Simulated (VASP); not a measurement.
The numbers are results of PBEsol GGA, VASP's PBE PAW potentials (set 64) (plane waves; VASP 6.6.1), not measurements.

A VASP calculation is set up with these files.

KPOINTS:
```
Automatic mesh
0
Gamma
11 11 11
0 0 0
```

**INCAR**
```
# general
SYSTEM   =  HgS
PREC     =  Accurate
ENCUT    =  520   # plane-wave cut-off (eV)
LREAL    =  .FALSE.   # projection in real space or not
LASPH    =  .TRUE.   # aspherical one-centre terms

# electronic loop
EDIFF    =  1E-7   # SCF stop (eV)
NELM     =  100   # most electronic steps
ALGO     =  Normal   # blocked Davidson
LMAXMIX  =  6   # l cut-off of mixed one-centre charges

# smearing
ISMEAR   =  1
SIGMA    =  0.1   # width (eV)

# functional
GGA      =  PS

# ions
ISIF     =  2   # forces and stress, cell fixed

# output
LWAVE    =  .FALSE.
LCHARG   =  .FALSE.
```

POSCAR:
```
HgS
1
    0.0000000000     2.9440622676     2.9440622676
    2.9440622676     0.0000000000     2.9440622676
    2.9440622676     2.9440622676     0.0000000000
Hg S
1 1
Direct
  0.0000000000   0.0000000000   0.0000000000
  0.2500000000   0.2500000000   0.2500000000
```

POTCAR, in this order: Hg S (PBE.64 set). Program: vasp_std.

Unless said otherwise, spin-orbit coupling is left out, though it shifts the bands of the heavy elements here.

Task: What does the run give for the energy per atom (σ→0), band gap (on the k-mesh)?

Result: 
```json
{
 "energy per atom (σ→0)": "-2.639 eV/atom",
 "band gap (on the k-mesh)": "none (metal, semimetal or under 0.01 eV)"
}
```

**OSZICAR**
```
...
DAV:   8    -0.527861579084E+01    0.34943E-02   -0.20308E-02  1601   0.211E+00    0.243E-01
DAV:   9    -0.527822149138E+01    0.39430E-03   -0.23755E-03  1671   0.838E-01    0.651E-02
DAV:  10    -0.527824248570E+01   -0.20994E-04   -0.19853E-04  1591   0.143E-01    0.641E-02
DAV:  11    -0.527824464903E+01   -0.21633E-05   -0.66611E-06  1761   0.219E-02    0.539E-02
DAV:  12    -0.527825066986E+01   -0.60208E-05   -0.16128E-05  1496   0.558E-02    0.240E-02
DAV:  13    -0.527825016515E+01    0.50471E-06   -0.44020E-06  1681   0.159E-02    0.109E-02
DAV:  14    -0.527825016298E+01    0.21735E-08   -0.23322E-07  1485   0.539E-03
   1 F= -.52782502E+01 E0= -.52782962E+01  d E =0.138001E-03
```

The compound is HgS in the zinc blende structure, metacinnabar; cinnabar is the stable form. It was relaxed first.
